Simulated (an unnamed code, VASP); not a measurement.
# SnSeS (1T SnSSe monolayer) in two plane-wave programs, part 2 of 2

Aim: how closely do two programs agree when they are given the same cell, functional and k mesh? Of the first pair: The structure shown is the end of the unnamed-code relaxation below.

VASP 6.6.1 and the unnamed code.

So far. Step 4 (Differences): The largest component of a force difference here is 12 meV/Å. A gap on the mesh is an upper bound, since the band edges may lie between its points. Where the cell holds vacuum, a pressure given here is an average over it and none of the material.

### Step 6. VASP: single point, PBE, start cell, pair 2

Level of this step: PBE; plane waves and PAW (Sn_d, S, Se) (VASP).

The same cell, functional, mesh and smearing now go to VASP, with its own data sets.

The input, INCAR:

```
SYSTEM = SnSeS
PREC = Accurate
ENCUT = 400
EDIFF = 1E-06
NELM = 120
ISMEAR = -1
SIGMA = 0.05
LREAL = .FALSE.
ALGO = Normal
GGA = PE
NBANDS = 19
LORBIT = 11
LWAVE = .FALSE.
LCHARG = .FALSE.
ISIF = 2
LASPH = .TRUE.
GGA_COMPAT = .FALSE.
EFERMI = MIDGAP
```

The input, POSCAR:

```
SnSeS
1.0
    3.4505800000      0.0000000000      0.0000000000
   -1.7252900000      2.9882900000      0.0000000000
    0.0000000000      0.0000000000     15.9000000000
Sn S Se
1 1 1
Direct
    0.0000000000      0.0000000000      0.5052469182
    0.3333332776      0.6666665551      0.5884229560
    0.6666667224      0.3333334449      0.4063301887
```

The input, KPOINTS:

```
Automatic mesh
0
Gamma
6 6 1
0 0 0
```

Potentials, in the order of the species: Sn_d, S and Se (PBE family, release 64).

On the command line:

```console
> mpirun -np 1 vasp_std
```

Numbers of over 12 decimals in the logs are rounded to 6 here.

Log:

```text
[... set-up lines as in an earlier step ...]
 entering main loop
       N       E                     dE             d eps       ncg     rms          rms(c)
DAV:   1     0.203820136764E+03    0.20382E+03   -0.10734E+04   266   0.108E+03
DAV:   2     0.964392080576E+01   -0.19418E+03   -0.18973E+03   337   0.263E+02
DAV:   3    -0.110797315692E+02   -0.20724E+02   -0.20546E+02   331   0.107E+02
DAV:   4    -0.117451372719E+02   -0.66541E+00   -0.66497E+00   358   0.216E+01
[...]
DAV:  19    -0.112667506497E+02   -0.78085E-05   -0.17877E-07   291   0.329E-03    0.247E-03
DAV:  20    -0.112667543041E+02   -0.36544E-05   -0.91919E-08   261   0.126E-03    0.568E-04
DAV:  21    -0.112667551489E+02   -0.84484E-06   -0.16678E-08   275   0.665E-04
   1 F= -.11266755E+02 E0= -.11266738E+02  d E =-.346747E-04
```

Parts of OUTCAR (step 6):

```text
  Total       11.5217400     11.5217405      8.5639007      0.0000000      0.0000000      0.0000000
  in kB      112.5943730    112.5943777     83.6893584      0.0000000      0.0000000      0.0000000
  external PRESSURE =     102.9593697 kB  Pullay stress =       0.0000000 kB

 POSITION                                       TOTAL-FORCE (eV/Angst)
 -----------------------------------------------------------------------------------
      0.00000      0.00000      8.03343        -0.000000      0.000000     -1.228340
      0.00000      1.99219      9.35593         0.000000     -0.000000      3.636114
      1.72529      0.99610      6.46065         0.000000      0.000000     -2.407775
 -----------------------------------------------------------------------------------
    total drift:                               -0.000000      0.000049      0.002096

  FREE ENERGIE OF THE ION-ELECTRON SYSTEM (eV)
  ---------------------------------------------------
  free  energy   TOTEN  =       -11.2667551489 eV

  energy  without entropy=      -11.2667204742  energy(sigma->0) =      -11.26673781

[... 3 further parts left out ...]
[key lines of the parts left out:]
E-fermi :  -0.3368
```

### Step 7. Side by side

What differs besides the data sets and the points named for the pairs above, as far as they apply: the data sets hold 36 valence electrons in the unnamed code (on its PAW soft_1 files) and 26 in VASP; the cutoff is 420 eV in the unnamed code and 400 eV in VASP. Total energies have different zeros and are not compared.

Forces (eV/Å; atoms numbered as in POSCAR):

```
atom       unnamed x, y, z          VASP x, y, z
 Sn1  0.000, 0.000, -1.263  0.000, 0.000, -1.228
  S2   0.000, 0.000, 3.642   0.000, 0.000, 3.636
 Se3  0.000, 0.000, -2.379  0.000, 0.000, -2.408
```

The forces differ by 15 meV/Å r.m.s., which is 1.0 % of the r.m.s. force of 1.510 eV/Å (both taken over all components). Where the cell holds vacuum, a pressure given here is an average over it and none of the material.

### Step 8. The unnamed code: relaxation, PBE

This run makes the geometry at which the two programs are then compared.

The structure compared here is the end of the unnamed-code relaxation.

This is the run of step 5 again, met here at its other cell.

### Step 9. VASP: single point, PBE, cell relaxed in part, pair 3

The same cell, functional, mesh and smearing now go to VASP, with its own data sets.

Edit INCAR of step 6 so:

```diff
@@ -2,3 +2,3 @@
 PREC = Accurate
-ENCUT = 400
+ENCUT = 500
 EDIFF = 1E-06
```

The input, POSCAR:

```
SnSeS
1.0
    3.7871986266      0.0000000000      0.0000000000
   -1.8935993133      3.2798102198      0.0000000000
    0.0000000000      0.0000000000     15.9000000000
Sn S Se
1 1 1
Direct
    0.0000000000      0.0000000000      0.5032739583
    0.3333333333      0.6666666667      0.5949082518
    0.6666666667      0.3333333333      0.4018177900
```

KPOINTS is that of step 6.

On the command line:

```console
> mpirun -np 1 vasp_std
```

Log:

```text
[... set-up lines as in an earlier step ...]
 entering main loop
       N       E                     dE             d eps       ncg     rms          rms(c)
DAV:   1     0.198710197272E+03    0.19871E+03   -0.11335E+04   274   0.115E+03
DAV:   2     0.913339807337E+01   -0.18958E+03   -0.18626E+03   356   0.259E+02
DAV:   3    -0.122159283776E+02   -0.21349E+02   -0.21184E+02   325   0.102E+02
DAV:   4    -0.128824049471E+02   -0.66648E+00   -0.66599E+00   339   0.213E+01
[...]
DAV:  18    -0.124885126710E+02   -0.65991E-05   -0.10836E-07   285   0.152E-03    0.940E-04
DAV:  19    -0.124885151016E+02   -0.24306E-05   -0.46867E-08   279   0.883E-04    0.606E-04
DAV:  20    -0.124885159336E+02   -0.83205E-06   -0.20543E-08   250   0.552E-04
   1 F= -.12488516E+02 E0= -.12488509E+02  d E =-.131320E-04
```

From OUTCAR (step 9):

```text
  Total        0.0075143      0.0075143     -0.0008355      0.0000000      0.0000000     -0.0000000
  in kB        0.0609584      0.0609584     -0.0067776      0.0000000      0.0000000     -0.0000000
  external PRESSURE =       0.0383798 kB  Pullay stress =       0.0000000 kB

 POSITION                                       TOTAL-FORCE (eV/Angst)
 -----------------------------------------------------------------------------------
      0.00000      0.00000      8.00206        -0.000000      0.000000      0.006487
     -0.00000      2.18654      9.45904        -0.000000     -0.000000      0.002333
      1.89360      1.09327      6.38890         0.000000     -0.000000     -0.008820
 -----------------------------------------------------------------------------------
    total drift:                               -0.000000     -0.000000      0.000094

  FREE ENERGIE OF THE ION-ELECTRON SYSTEM (eV)
  ---------------------------------------------------
  free  energy   TOTEN  =       -12.4885159336 eV

  energy  without entropy=      -12.4885028017  energy(sigma->0) =      -12.48850937

[... 2 parts as in an earlier step ...]

[... 1 further part left out ...]
[key lines of the parts left out:]
E-fermi :  -1.8292
```

### Step 10. Comparison

What differs besides the data sets and the points named for the pairs above, as far as they apply: the data sets hold 36 valence electrons in the unnamed code (on its PAW soft_1 files) and 26 in VASP. Total energies have different zeros and are not compared.

The two programs side by side:

```
              quantity  unnamed  VASP  difference
        pressure (GPa)    0.01   0.00       +0.01
gap on the k mesh (eV)   0.970  0.966      +0.003
```

The largest component of a force difference here is 12 meV/Å. A gap on the mesh is an upper bound, since the band edges may lie between its points. Where the cell holds vacuum, a pressure given here is an average over it and none of the material.

### Step 11. What came out

- difference in gap on the k mesh (single point, PBE, cell relaxed in part, pair 1): 0.0033 eV
- r.m.s. force difference (single point, PBE, start cell, pair 2): 1.0 % of the r.m.s. force
- difference in gap on the k mesh (single point, PBE, cell relaxed in part, pair 3): 0.0034 eV

What this shows: The r.m.s. force difference is 1.0 % of the r.m.s. force (single point, PBE, start cell, pair 2), within the 3 % picked in this series as the mark of a large difference. The data sets hold unlike numbers of valence electrons (36 in the unnamed code and 26 in VASP), so part of the differences may come from the potentials. Pairs 1 and 3 hold one cell, so they aren't independent. How closely two codes agree says nothing of how well the functional describes the real material.

[Lines on the potential files, build, host, timing and source positions are cut from VASP's logs without a mark.]

[Logs are printed without paths, hosts, clocks, repeated set-up lines and the standing remarks that a program may print on its own settings, such as how far it seeks lower states.]

[Hosts, paths, dates, database ids (printed as entryN), source tags and the programs' standing remarks are cut or masked in the printed files.]

[VASP runs that did not converge can be left out without a line of their own.]
